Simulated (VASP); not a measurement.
# Ca2CrO4 (I4/mmm) in VASP: single point with r2SCAN

Aim: the single point of Ca2CrO4 with r2SCAN.

Program: VASP 6.6.1. These are calculated values, not measurements. Logs are shortened: lines on timing, memory, paths and dates and some standing lists are left out, and cuts for length are marked.

## 1. The cell of the first run

The structure is tetragonal, space group I4/mmm (No. 139). The conventional cell has a = 3.689 Å, b = 3.689 Å, c = 12.103 Å, α = 90.00°, β = 90.00°, γ = 90.00°. Ca (site symmetry 4mm) has 9 O at 2.31 to 2.62 Å and 4 Cr at 3.15 Å within 3.2 Å. Within 2.4 Å of Cr (site symmetry 4/mmm) lie 6 O at 1.84 to 1.97 Å. O (site symmetry mmm) has 2 Cr at 1.84 Å within 2.4 Å. O (site symmetry 4mm) has 1 Cr at 1.97 Å and 5 Ca at 2.31 to 2.62 Å and 4 O at 2.70 Å within 2.8 Å.

## 2. Single point, r2SCAN, collinear spin, ferromagnetic start

File POSCAR:

```
Ca2CrO4
1.0
    0.0000000000      3.6885595100      0.0000000000
    3.6885595100      0.0000000000      0.0000000000
    1.8442792600      1.8442792600     -6.0516764200
Ca Cr O
2 1 4
Direct
    0.3538000000      0.3538000000      0.2924000000
    0.6462000000      0.6462000000      0.7076000000
    0.0000000000      0.0000000000      0.0000000000
    0.5000000000      0.0000000000      0.0000000000
    0.0000000000      0.5000000000      0.0000000000
    0.1630000000      0.1630000000      0.6740000000
    0.8370000000      0.8370000000      0.3260000000
```

File INCAR.step1:

```
SYSTEM = Ca2CrO4
PREC = Accurate
ENCUT = 520
ISMEAR = -1
SIGMA = 0.1027
LREAL = .FALSE.
LASPH = .TRUE.
NELM = 150
ISPIN = 2
MAGMOM = 0 0 1.6 0 0 0 0
LMAXMIX = 4
NBANDS = 41
GGA = PE
ALGO = Normal
EDIFF = 1E-4
LWAVE = .TRUE.
LCHARG = .FALSE.
```

File INCAR.step2:

```
SYSTEM = Ca2CrO4
PREC = Accurate
ENCUT = 520
EDIFF = 1E-6
ISMEAR = -1
SIGMA = 0.1027
LREAL = .FALSE.
LASPH = .TRUE.
NELM = 150
ALGO = Normal
ISIF = 2
LWAVE = .FALSE.
LCHARG = .FALSE.
ISPIN = 2
MAGMOM = 0 0 1.6 0 0 0 0
LORBIT = 11
LMAXMIX = 4
METAGGA = R2SCAN
LMIXTAU = .TRUE.
NBANDS = 41
ISTART = 1
```

File KPOINTS:

```
Automatic mesh
0
G
  5 5 5
  0 0 0
```

Potentials or basis: VASP PAW PBE potentials, release 64 (Ca_sv, Cr_pv, O).

Run with:

```console
$ cat potpaw_PBE.64/Ca_sv/POTCAR potpaw_PBE.64/Cr_pv/POTCAR potpaw_PBE.64/O/POTCAR > POTCAR
$ cp INCAR.step1 INCAR
$ mpirun -np 1 vasp_std > vasp.out
$ cp INCAR.step2 INCAR
$ mpirun -np 1 vasp_std > vasp.out
```

OUTCAR:

```text
SYSTEM = Ca2CrO4
   PREC = Accurate
   ENCUT = 520
   EDIFF = 1E-6
   ISMEAR = -1
   LREAL = .FALSE.
   LASPH = .TRUE.
   NELM = 150
   ISIF = 2
   ISPIN = 2
   LORBIT = 11
   METAGGA = R2SCAN
   ISTART = 1

 ion  position               nearest neighbor table
   1  0.354  0.354  0.292-   6 2.31   5 2.56   4 2.56   4 2.56   5 2.56   3 3.15   3 3.15   3 3.15
                             3 3.15
   2  0.646  0.646  0.708-   7 2.31   5 2.56   4 2.56   4 2.56   5 2.56   3 3.15   3 3.15   3 3.15
                             3 3.15
   3  0.000  0.000  0.000-   4 1.84   5 1.84   5 1.84   4 1.84   6 1.97   7 1.97   1 3.15   2 3.15
                             1 3.15   2 3.15   1 3.15   2 3.15   2 3.15   1 3.15
   4  0.500  0.000  0.000-   3 1.84   3 1.84   1 2.56   2 2.56   1 2.56   2 2.56
   5  0.000  0.500  0.000-   3 1.84   3 1.84   1 2.56   2 2.56   2 2.56   1 2.56
   6  0.163  0.163  0.674-   3 1.97   1 2.31
   7  0.837  0.837  0.326-   3 1.97   2 2.31

  LATTYP: Found a body centered tetragonal cell.
 ALAT       =     3.6885595100
 C/A-ratio  =     3.2813223718

  Lattice vectors:

 A1 = (  -1.8442792600,   1.8442802500,   6.0516764200)
 A2 = (   1.8442802500,  -1.8442792600,   6.0516764200)
 A3 = (   1.8442792600,   1.8442792600,  -6.0516764200)

Analysis of symmetry for initial positions (statically):
=====================================================================
 Subroutine PRICEL returns:
 Original cell was already a primitive cell.

 Routine SETGRP: Setting up the symmetry group for a
 body centered tetragonal supercell.

 Subroutine GETGRP returns: Found 16 space group operations
 (whereof 16 operations were pure point group operations)
 out of a pool of 16 trial point group operations.

The static configuration has the point symmetry D_4h.

Analysis of symmetry for dynamics (positions and initial velocities):
=====================================================================
 Subroutine PRICEL returns:
 Original cell was already a primitive cell.

 Routine SETGRP: Setting up the symmetry group for a
 body centered tetragonal supercell.

 Subroutine GETGRP returns: Found 16 space group operations
 (whereof 16 operations were pure point group operations)
 out of a pool of 16 trial point group operations.

The dynamic configuration has the point symmetry D_4h.

Analysis of structural, dynamic, and magnetic symmetry:
=====================================================================
 Subroutine PRICEL returns:
 Original cell was already a primitive cell.

 Routine SETGRP: Setting up the symmetry group for a
 body centered tetragonal supercell.

[... 147 lines left out ...]
  ---------------------------------------------------
  ext. energy  EPLUGINS =         0.00000000
  ---------------------------------------------------
  free energy    TOTEN  =       -72.91061576 eV

  energy without entropy =      -72.81500350  energy(sigma->0) =      -72.86280963

 E-fermi :   4.4362     XC(G=0): -11.7504

 val. band max:        4.0711002762   @ k =  -0.2000  -0.2000   0.2000
 cond. band min:       4.4415260365   @ k =  -0.4000   0.0000   0.2000
 fundamental gap:      0.3704257603
 Fermi energy:         4.4362413073

 spin component 1

 k-point     1 :       0.0000    0.0000    0.0000
  band No.  band energies     occupation
      1     -42.3418      1.00000
      2     -42.3418      1.00000
      3     -42.1029      1.00000
      4     -36.3942      1.00000
      5     -36.3522      1.00000
      6     -17.3196      1.00000
[... 763 lines left out ...]
     39      11.4963      0.00000
     40      11.5242      0.00000
 Fermi energy:         4.4362413073

 spin component 2

 k-point     1 :       0.0000    0.0000    0.0000
  band No.  band energies     occupation
      1     -39.7492      1.00000
      2     -39.7491      1.00000
      3     -39.3236      1.00000
      4     -36.3926      1.00000
      5     -36.3501      1.00000
      6     -17.3255      1.00000
[... 763 lines left out ...]
     39      11.5300      0.00000
     40      11.5379      0.00000
 [bands above 40 left out]

------------------------ aborting loop because EDIFF is reached ----------------------------------------

  FORCE on cell =-STRESS in cart. coord.  units (eV):
  Direction    XX          YY          ZZ          XY          YZ          ZX
  --------------------------------------------------------------------------------------
  -------------------------------------------------------------------------------------
  Total       -0.1288389     -0.1288389     -1.1945726     -0.0000000     -0.0000001     -0.0000001
  in kB       -2.5070804     -2.5070804    -23.2452294     -0.0000000     -0.0000019     -0.0000019
  external PRESSURE =      -9.4197967 kB  Pullay stress =       0.0000000 kB

 VOLUME and BASIS-vectors are now :
 -----------------------------------------------------------------------------
  energy-cutoff  :      520.00
  volume of cell :       82.34
      direct lattice vectors                 reciprocal lattice vectors
     0.000000000  3.688559510  0.000000000     0.000000000  0.271108544  0.082621712
     3.688559510  0.000000000  0.000000000     0.271108544  0.000000000  0.082621712
     1.844279260  1.844279260 -6.051676420     0.000000000  0.000000000 -0.165243468

 POSITION                                       TOTAL-FORCE (eV/Angst)
 -----------------------------------------------------------------------------------
      1.84428      1.84428     -1.76951        -0.000000     -0.000000     -0.243293
      3.68856      3.68856     -4.28217         0.000000      0.000000      0.243293
      0.00000      0.00000      0.00000        -0.000000     -0.000000      0.000000
      0.00000      1.84428      0.00000         0.000000      0.000000      0.000000
      1.84428      0.00000      0.00000         0.000000      0.000000      0.000000
      1.84428      1.84428     -4.07883         0.000000      0.000000      0.024079
      3.68856      3.68856     -1.97285        -0.000000     -0.000000     -0.024079
 -----------------------------------------------------------------------------------
    total drift:                               -0.000000     -0.000000      0.000000

  FREE ENERGIE OF THE ION-ELECTRON SYSTEM (eV)
  ---------------------------------------------------
  free  energy   TOTEN  =       -72.9106157643 eV

  energy  without entropy=      -72.8150035050  energy(sigma->0) =      -72.86280963

 total charge

# of ion       s       p       d       tot
------------------------------------------
    1        2.021   5.863   0.233   8.117
    2        2.021   5.863   0.233   8.117
    3        0.700   6.511   4.042  11.252
    4        1.572   3.551   0.000   5.123
    5        1.572   3.551   0.000   5.123
    6        1.558   3.462   0.000   5.020
    7        1.558   3.462   0.000   5.020
--------------------------------------------------
tot         11.002  32.262   4.508  47.772

 magnetization (x)

# of ion       s       p       d       tot
------------------------------------------
    1        0.000  -0.001   0.002   0.002
    2        0.000  -0.001   0.002   0.002
    3        0.172   0.018   1.889   2.079
    4       -0.002  -0.034   0.000  -0.035
    5       -0.002  -0.034   0.000  -0.035
    6        0.001   0.028   0.000   0.029
    7        0.001   0.028   0.000   0.029
--------------------------------------------------
tot          0.171   0.005   1.894   2.070
```

OUTCAR.step1:

```text
SYSTEM = Ca2CrO4
   PREC = Accurate
   ENCUT = 520
   ISMEAR = -1
   LREAL = .FALSE.
   LASPH = .TRUE.
[... 1803 lines left out ...]
      1.84428      0.00000      0.00000         0.000000      0.000000      0.000000
      1.84428      1.84428     -4.07883         0.000000      0.000000      0.177186
      3.68856      3.68856     -1.97285        -0.000000     -0.000000     -0.177186
 -----------------------------------------------------------------------------------
    total drift:                               -0.000000     -0.000000      0.000000

  FREE ENERGIE OF THE ION-ELECTRON SYSTEM (eV)
  ---------------------------------------------------
  free  energy   TOTEN  =       -51.1785234437 eV

  energy  without entropy=      -51.0902399072  energy(sigma->0) =      -51.13438168
```

OSZICAR.step1:

```text
N       E                     dE             d eps       ncg     rms          rms(c)
DAV:   1     0.661785831387E+03    0.66179E+03   -0.28722E+04  2952   0.144E+03
DAV:   2    -0.117928164306E+01   -0.66297E+03   -0.62857E+03  3319   0.447E+02
DAV:   3    -0.613428507389E+02   -0.60164E+02   -0.59442E+02  3809   0.137E+02
DAV:   4    -0.631651067077E+02   -0.18223E+01   -0.18027E+01  4638   0.218E+01
DAV:   5    -0.632184476908E+02   -0.53341E-01   -0.53289E-01  4128   0.292E+00    0.351E+01
DAV:   6    -0.596345810040E+02    0.35839E+01   -0.14454E+02  3778   0.662E+01    0.479E+01
DAV:   7    -0.528955926510E+02    0.67390E+01   -0.12209E+02  3510   0.751E+01    0.130E+01
DAV:   8    -0.515629056890E+02    0.13327E+01   -0.46811E+00  3606   0.136E+01    0.582E+00
DAV:   9    -0.512182888865E+02    0.34462E+00   -0.11617E+00  4020   0.698E+00    0.311E+00
DAV:  10    -0.511916600747E+02    0.26629E-01   -0.14291E-01  3876   0.255E+00    0.159E+00
DAV:  11    -0.511767517141E+02    0.14908E-01   -0.57339E-02  4084   0.174E+00    0.932E-01
DAV:  12    -0.511786294563E+02   -0.18777E-02   -0.11067E-02  3640   0.598E-01    0.620E-01
DAV:  13    -0.511782309591E+02    0.39850E-03   -0.28559E-03  4057   0.415E-01    0.429E-01
DAV:  14    -0.511783934347E+02   -0.16248E-03   -0.11564E-03  3928   0.234E-01    0.139E-01
DAV:  15    -0.511785014326E+02   -0.10800E-03   -0.21341E-04  3205   0.923E-02    0.697E-02
DAV:  16    -0.511785234437E+02   -0.22011E-04   -0.55825E-05  2287   0.473E-02
   1 F= -.51178523E+02 E0= -.51134382E+02  d E =-.882835E-01  mag=     1.9238
```

Wall time 11 min (1 thread of Intel Xeon Platinum 8375C at 2.90GHz (Ice Lake), shared host); peak memory 0.29 GiB.

What came out:

| Item | Value |
| --- | --- |
| Free energy | -72.9106 eV |
| Pressure | -0.9 GPa |
| Largest force | 0.243 eV/Å |
| Band gap on the k mesh | zero (filled and empty bands overlap) |
| Net moment | 2.00 μB per cell |
| Site moments | Ca +0.00; Cr +2.08; O -0.04, +0.03 (each value once) μB |
| Valence electrons inside the program's atomic spheres | Ca 8.12; Cr 11.25; O 5.12, 5.02 (each value once) |

Forces on the atoms (eV/Å):
```
Ca   0.000  0.000 -0.243
Ca   0.000  0.000  0.243
Cr   0.000  0.000  0.000
O    0.000  0.000  0.000
O    0.000  0.000  0.000
O    0.000  0.000  0.024
O    0.000  0.000 -0.024
```

Stress tensor (GPa, compression positive):
```
-0.25  0.00  0.00
 0.00 -0.25  0.00
 0.00  0.00 -2.32
```

Levels at points of the mesh, in eV from the Fermi level:
Spin up:
```
           k point  band 27  band 28  band 29  band 30  band 31  band 32
(0.00, 0.00, 0.00)    -1.42    -1.37    -0.78    -0.78     0.47     1.04
```
Spin down:
```tsv
k point	band 24	band 25	band 26	band 27	band 28	band 29	band 30	band 31
(0.00, 0.00, 0.00)	-2.43	-1.44	-1.31	-1.31	0.72	1.71	1.71	2.30
```

Caveat: the PAW data sets were made with another functional, which shifts forces and pressure a little; a cell with one magnetic atom can't hold antiferromagnetic order, which such compounds often take; semilocal functionals often make such compounds metallic where correlation or magnetic order opens a gap, which also shifts bond lengths.

The gap in the log of VASP goes by the Fermi energy; the results here count the filled bands.